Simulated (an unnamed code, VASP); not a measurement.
# Cross-check of Y (Y(0001)) between VASP and the unnamed code

One calculation is typed for both programs; each brings its own data sets and cutoff. How far apart do they land?

Calculated with the unnamed code; plane waves, with VASP 6.6.1 beside it; band structure at PBE.

### 1. Starting point

The cell holds 5 atoms: 5 Y. Cell: a = 3.650 Å, b = 3.650 Å, c = 29.468 Å, α = 90.0°, β = 90.0°, γ = 60.0°. Vacuum lies along c.

### 2. The unnamed code: band structure, PBE

The unnamed code runs on its default PAW (the set named soft_2) files.

With cell and atoms fixed, the geometry can't cause a difference; cores, projectors, grids and the points listed under the comparison can.

Input file input.yaml:

```yaml
crystal:
  lattice:
    - [3.65, 0.0, 0.0]
    - [1.825, 3.1609927238, 0.0]
    - [0.0, 0.0, 29.4683]
  atoms:
    - { symbol: "Y", position: [0.0, 0.0, 0.3054129353] }
    - { symbol: "Y", position: [0.6666666667, 0.6666666667, 0.4027064676] }
    - { symbol: "Y", position: [0.0, 0.0, 0.5] }
    - { symbol: "Y", position: [0.6666666667, 0.6666666667, 0.5972935324] }
    - { symbol: "Y", position: [0.0, 0.0, 0.6945870647] }
hamiltonian:
  xc: pbe
  pseudopotentials: { kind: paw }
kpoints:
  mp_grid: { grid: [18, 18, 1] }
  band_path:
    path:
      - [0.0, 0.0, 0.0]
      - [0.0, -0.03846, 0.0]
      - [0.0, -0.07692, 0.0]
      - [0.0, -0.15385, 0.0]
      - [0.0, -0.19231, 0.0]
      - [0.0, -0.26923, 0.0]
      - [0.0, -0.30769, 0.0]
      - [0.0, -0.34615, 0.0]
      - [0.0, -0.42308, 0.0]
      - [0.0, -0.46154, 0.0]
      - [0.0, -0.5, 0.0]
      - [0.02564, -0.48718, 0.0]
      - [0.05128, -0.47436, 0.0]
      - [0.10256, -0.44872, 0.0]
      - [0.12821, -0.4359, 0.0]
      - [0.17949, -0.41026, 0.0]
      - [0.20513, -0.39744, 0.0]
      - [0.25641, -0.37179, 0.0]
      - [0.28205, -0.35897, 0.0]
      - [0.30769, -0.34615, 0.0]
      - [0.33333, -0.33333, 0.0]
      - [0.30769, -0.30769, 0.0]
      - [0.25641, -0.25641, 0.0]
      - [0.23077, -0.23077, 0.0]
      - [0.20513, -0.20513, 0.0]
      - [0.15385, -0.15385, 0.0]
      - [0.12821, -0.12821, 0.0]
      - [0.07692, -0.07692, 0.0]
      - [0.05128, -0.05128, 0.0]
      - [0.0, 0.0, 0.0]
    npoints: 1
scf:
  occupations: { method: fermi_dirac, width: 0.1 }
  n_extra_bands: 8
efield:
  axis: 3
  dipole_correction: true
  ramp_width: 0.04
output:
  forces: true
  eigenvalues: true
  write_density: true
  write_potential: true
  elf: true
  volumetric_format: npy
```

Started as:

```sh
dft run input.yaml --threads 2 --pin off --max-ram 4608MiB --backend cpu --events-out ev --progress --plain --runs-dir out
```

Numbers of over 12 decimals in the logs are rounded to 6 here.

Log:

```text
scf.n_extra_bands = 8 over 28 filled bands (N_el = 55.0): the run solves 36 bands
Engine: dft, x86_64-unknown-linux-gnu
Pseudopotentials: kind: paw
Pseudopotential: Y, paw, valence charge 11, recommended cutoff 420 eV (normal), Y.paw
Functional definition: PBE
  parameter kappa = 0.804
  parameter beta = 0.066725
  exchange = pbe_x(kappa = kappa, mu = beta*pi^2/3)
  correlation = pbe_c(beta = beta)
Crystal: 5 atoms, lattice volume = 339.994 Å³
Basis set: ecut = 420 eV, 6519 PW (Γ), exchange–correlation on 50×50×400 points (8 copies of the dense FFT grid, shifted against one another)
Bands: 36, of which v1, the nominal top of the filled ones, is band 28 counted from 1 (27 counted from 0)
Symmetry: 6 space group operations
k-points: 37 of 324 (time reversal used)
Non-local potential: Y, projectors of the file, l = 0: 3, l = 1: 2, l = 2: 2, l = 3: 1
PAW form: soft (Blöchl's): semilocal exchange-correlation on the pseudo side does not see the compensation charge
PAW one-centre angular grid: Y, 590 points (default); XC on 64 Gauss nodes
Initial density: superposition of atomic densities (neutral atoms: chi_scale 0, normalization atom), corrected by the library's trained network
Initial wavefunctions: pseudopotential atomic-orbital guess
Functional: x = pbe(κ = 0.804, μ = 0.219515), c = pbe(β = 0.066725)
SCF iter   1: F=—  HF=-19242.079114 eV  |F-HF|=—  |Δ(HF+E_count)|=         —  Δρ=2.75e-3  dr2=8.05e-1  ethr=1.77e-3  p=0.000 e·Å  D=1.27e-13 V/Å  ΔV_dip=-0.00 eV  dr2_dipole=4.20e-7  V_vac-E_F(+/−)=2.98/2.98 eV  ⟨swp⟩=8.1  Hψ=5777  notcnv=0
efield: sawtooth ramp at fractional position 0.9800 (placed from the atoms, in the widest stretch of the axis that holds none; the zero of the levels goes with the place), width 0.0400; the density the first Hamiltonian is built on has a dipole p = 0.000 e·Å; the dipole correction subtracts the counter field D = 1.27e-13 V/Å, which shifts the + side's vacuum level by -0.00 eV against the − side's; the planar-averaged density in the ramp window peaks in size at 2.2e-5 e/Å³
preconditioner: auto → LDOS  [metal: Δε(μ)=0.002 eV  Ē_g=2.119 eV  σ=0.100 eV  W_gap=0.01  n_scr=36 (ndim 8)  ℏωp=7.8 eV  f_vac=0.446  D(μ)=12.12/eV (n_scr^D=112)  β→1.0]
SCF iter   2: F=—  HF=-19242.065776 eV  |F-HF|=—  |Δ(HF+E_count)|=   1.33e-2  Δρ=9.20e-4  dr2=1.10e-2  ethr=1.46e-3  p=0.000 e·Å  D=1.08e-5 V/Å  ΔV_dip=-0.00 eV  dr2_dipole=1.20e-6  V_vac-E_F(+/−)=3.25/3.25 eV  ⟨swp⟩=1.0  Hψ=1628  notcnv=0
SCF iter   3: F=—  HF=-19242.066053 eV  |F-HF|=—  |Δ(HF+E_count)|=   2.77e-4  Δρ=5.38e-4  dr2=7.18e-3  ethr=2.00e-5  p=-0.000 e·Å  D=-3.54e-6 V/Å  ΔV_dip=0.00 eV  dr2_dipole=2.10e-8  V_vac-E_F(+/−)=3.31/3.31 eV  ⟨swp⟩=2.0  Hψ=2192  notcnv=0
SCF iter   4: F=—  HF=-19242.065585 eV  |F-HF|=—  |Δ(HF+E_count)|=   4.68e-4  Δρ=1.51e-4  dr2=2.19e-4  ethr=1.31e-5  p=-0.000 e·Å  D=-4.09e-7 V/Å  ΔV_dip=0.00 eV  dr2_dipole=3.01e-10  V_vac-E_F(+/−)=3.33/3.33 eV  ⟨swp⟩=2.1  Hψ=1971  notcnv=0
SCF iter   5: F=—  HF=-19242.065597 eV  |F-HF|=—  |Δ(HF+E_count)|=   1.17e-5  Δρ=4.86e-5  dr2=3.45e-5  ethr=3.99e-7  p=0.000 e·Å  D=3.78e-7 V/Å  ΔV_dip=-0.00 eV  dr2_dipole=7.17e-9  V_vac-E_F(+/−)=3.36/3.36 eV  ⟨swp⟩=2.1  Hψ=2198  notcnv=0
SCF iter   6: F=—  HF=-19242.065526 eV  |F-HF|=—  |Δ(HF+E_count)|=   7.08e-5  Δρ=2.07e-5  dr2=6.91e-6  ethr=6.27e-8  p=-0.000 e·Å  D=-4.13e-7 V/Å  ΔV_dip=0.00 eV  dr2_dipole=1.33e-11  V_vac-E_F(+/−)=3.37/3.37 eV  ⟨swp⟩=2.9  Hψ=2369  notcnv=0
SCF iter   7: F=—  HF=-19242.065526 eV  |F-HF|=—  |Δ(HF+E_count)|=   2.31e-7  Δρ=7.03e-6  dr2=7.04e-7  ethr=1.26e-8  p=-0.000 e·Å  D=-9.78e-8 V/Å  ΔV_dip=0.00 eV  dr2_dipole=3.79e-10  V_vac-E_F(+/−)=3.37/3.37 eV  ⟨swp⟩=2.7  Hψ=1982  notcnv=0
SCF iter   8: F=-19242.065526 eV  HF=-19242.065526 eV  |F-HF|=5.32e-8  |Δ(HF+E_count)|=   6.60e-8  Δρ=2.60e-6  dr2=8.16e-8  ethr=1.82e-10  p=0.000 e·Å  D=2.84e-8 V/Å  ΔV_dip=-0.00 eV  dr2_dipole=1.86e-11  V_vac-E_F(+/−)=3.37/3.37 eV  ⟨swp⟩=12.3  Hψ=9866  notcnv=0
SCF 1 converged in 8 iterations: F = -19242.065526 eV  dr2 = 8.16e-8
  greatest PAW one-centre occupation: 0.994 electrons in one spin orbital (limit 2), on the Y atom at site 2 (counted from 0), in its partial waves of l = 0
NSCF: frozen V_eff on 30 k-points
efield: sawtooth ramp at fractional position 0.9800 (kept from the solve that this one continues, or follows in the run), width 0.0400; the density the first Hamiltonian is built on has a dipole p = 0.000 e·Å; the dipole correction subtracts the counter field D = 2.84e-8 V/Å, which shifts the + side's vacuum level by -0.00 eV against the − side's; the planar-averaged density in the ramp window peaks in size at 2.6e-7 e/Å³
WARN: The output density's exchange-correlation potential varies sharply where the density is thin. Do not read a vacuum level from v_tot or v_xc, or from such a field of the output density. On a cell that repeats whose density bears no net charge and no dipole along the vacuum's axis use v_es (v_loc + v_h of the components); under efield.dipole_correction with no amplitude use v_es + v_field, which holds any externa [...]
SCF converged after 8 iterations
Free energy (F): -19242.065526 eV
Harris-Foulkes:  -19242.065526 eV  (|F-HF|=5.32e-8)
Internal energy: -19241.698178 eV  (E = F + TS)
E sigma→0 (E₀):  -19241.881852 eV
Entropy (-TS):   -0.367348 eV (-73.470 meV/atom)
Fermi energy:    2.905513 eV
Dipole field:    D = 0.000004 V/Å  (p = 0.000008 e·Å, saw-weighted, corrected)
Work function:   Φ+ = 3.3706 eV   Φ− = 3.3707 eV
Levels:          The Fermi level and band energies are counted from a zero that moves with the ramp; work functions are not
--- Per-component energies (eV) ---
  E_band       = -969.498804
  E_kinetic    = 1518.849348
  E_local      = -34622.771569  (includes V_loc(G=0)·N_el)
  E_nonlocal   = 250.852691
  E_hartree    = 16569.423417
  E_xc         = -861.964357
  E_vxc        = -989.017094  (∫ρ·V_xc dr)
  E_paw        = -14126.726941  (= ΣΔE_a)
  E_vpaw       = -266.306297  (= ΣTr[D̂ρ^β])
  E_aug_tail   = 0.000017  (compensation charges beyond the density's cutoff)
  E_efield     = 0.000000  (sawtooth field / dipole correction)
  E_vefield    = 0.000000  (∫n·V_field dr)
  E_ewald      = 12030.639218
  E_smearing   = -0.367348  (= −TS)
  E_closure    = 0.000000  (closes the sum)
  Σ components = -19242.065526   (vs F -19242.065526, Δ=0.00e0)
--- Forces (eV/Å), atoms counted from 1 ---
  atom   1  Y     -0.00000000    -0.00000000     0.17681232
  atom   2  Y     -0.00000000     0.00000000    -0.17826060
  atom   3  Y      0.00000000    -0.00000000     0.00000170
  atom   4  Y      0.00000000     0.00000000     0.17825553
  atom   5  Y      0.00000000    -0.00000000    -0.17681022
  max |Σ_I F_I| component: 1.27e-6 eV/Å
--- Band table (eV; the first three rows and the last of 37) ---
  k-point 0: bands = [... 24 lower, 0.9116, 3.0842, 3.0878, 3.6511, 3.7206, 4.2254, 4.4647, 4.4647, ... 4 higher]
  k-point 1: bands = [... 24 lower, 0.9738, 3.0914, 3.0916, 3.5852, 3.6806, 4.2041, 4.3850, 4.3874, ... 4 higher]
  k-point 2: bands = [... 24 lower, 1.1530, 3.0826, 3.1014, 3.4093, 3.5867, 4.1132, 4.1164, 4.2144, ... 4 higher]
  k-point 36: bands = [... 24 lower, 2.3890, 2.4895, 2.4940, 2.7965, 2.8982, 3.1947, 3.3713, 3.4099, ... 4 higher]
```

Wall time 15 s (2 threads of Intel Xeon 6975P-C (Granite Rapids), shared host); peak memory 0.75 GiB; 30 s of CPU time.

The column dr2 measures how far the density is from self-consistency, as an energy; F and HF (Harris–Foulkes) agree once it is small.

(Part 1 of 2 ends here.)

[Lines on the potential files, build, host, timing and source positions are cut from VASP's logs without a mark.]

[Logs are printed without paths, hosts, clocks, repeated set-up lines and the standing remarks that a program may print on its own settings, such as how far it seeks lower states.]

[Hosts, paths, dates, database ids (printed as entryN), source tags and the programs' standing remarks are cut or masked in the printed files.]
